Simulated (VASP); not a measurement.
BaFeO3, 10 atoms in the cell. It takes space group P6_3/mmc (No. 194, hexagonal). Conventional cell: a = 5.739 Å, b = 5.739 Å, c = 4.822 Å, α = 90.00°, β = 90.00°, γ = 120.00°. Ba (site symmetry -6m2) has 12 O at 2.88 to 3.04 Å as nearest neighbours. Fe (site symmetry -3m) is surrounded by 6 O at 1.90 Å. Around O (site symmetry mm2) lie 2 Fe at 1.90 Å. The cell was built by a generator and needn't be a form met in nature.

```yaml
Program: VASP 6.6.1
Task: single point
Functional: PBE
Potentials_or_basis: VASP PAW PBE potentials, release 64 (Ba_sv, Fe, O)
Cutoff: 520 eV
k_mesh: 3 × 3 × 3
Occupations: gaussian, width 0.15 eV
Spin: collinear spin, ferromagnetic start
Starting_moments: "[0.01, 0.01, 1.69, 1.69, 0.07, 0.07, 0.07, 0.07, 0.07, 0.07] μB"
Further_INCAR_settings: PREC = Normal; LREAL = Auto; ALGO = Fast; EDIFF = 1e-05
```

Potentials or basis: VASP PAW PBE potentials, release 64 (Ba_sv, Fe, O).

Run with:

```sh
$ cat potpaw_PBE.64/Ba_sv/POTCAR potpaw_PBE.64/Fe/POTCAR potpaw_PBE.64/O/POTCAR > POTCAR
$ mpirun -np 4 vasp_std > vasp.out
```

Hardware: 4 MPI ranks on AMD EPYC 9R45 (Zen 5), on a shared host.

Problem. Estimate the wall time of this run.

Solution. Run time: 16 s on 4 MPI ranks on AMD EPYC 9R45 (Zen 5), on a shared host, peak memory 0.12 GiB a rank. Counts: scf iterations 24, k points 6.
